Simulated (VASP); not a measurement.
```xyz
5
Lattice="-2.6560 2.6560 2.6560 2.6560 -2.6560 2.6560 2.6560 2.6560 -2.6560" Properties=species:S:1:pos:R:3 pbc="T T T"
Ge     0.0000     0.0000     0.0000
F      1.6748    -1.6748     1.6748
F      0.9812     0.9812     0.9812
F     -1.6748     1.6748     1.6748
F      1.6748     1.6748    -1.6748
```

The base run (VASP): PBE GGA, plane waves, VASP's PBE PAW potentials (set 64). Run with 520 eV cut-off, 5×5×5 Γ-centred mesh, Gaussian smearing of 0.050 eV, potentials Ge_d F.

One setting is varied; ΔE counts from the most expensive setting. The base run took about 40 core-seconds. Costs are core time on shared hosts, one run each; read them as rough ratios.

The pressure holds a Pulay error that falls with the cut-off, as the column shows.

| setting | cost over the base run | electronic steps | ΔE (meV/atom) | pressure (GPa) |
|---|---|---|---|---|
| ENCUT = 300 | ___ | ___ | ___ | ___ |
| ENCUT = 350 | within a factor of 2 | 14 | -26.3 | -23.93 |
| ENCUT = 400 | within a factor of 2 | 14 | -10.2 | -5.36 |
| ENCUT = 550 | within a factor of 2 | 14 | 4.3 | 4.36 |
| ENCUT = 500 | within a factor of 2 | 14 | 4.8 | 4.04 |
| base run | reference | 14 | 4.7 | 4.29 |
| ENCUT = 700 | within a factor of 2 | 14 | 0.5 | 4.10 |
| ENCUT = 750 | within a factor of 2 | 14 | 0.0 | 4.24 |

Q: Fill in the missing entries.

A: 
- ENCUT = 300, cost over the base run: about 1/3
- ENCUT = 300, electronic steps: 13
- ENCUT = 300, ΔE (meV/atom): -104.7
- ENCUT = 300, pressure (GPa): -65.61

Left out are runs that failed, have no time on record or changed the cell.

The structure comes from a computed database's GeF4 entry (I-43m); how it stands against other phases isn't given here. The cell was not relaxed at this level.
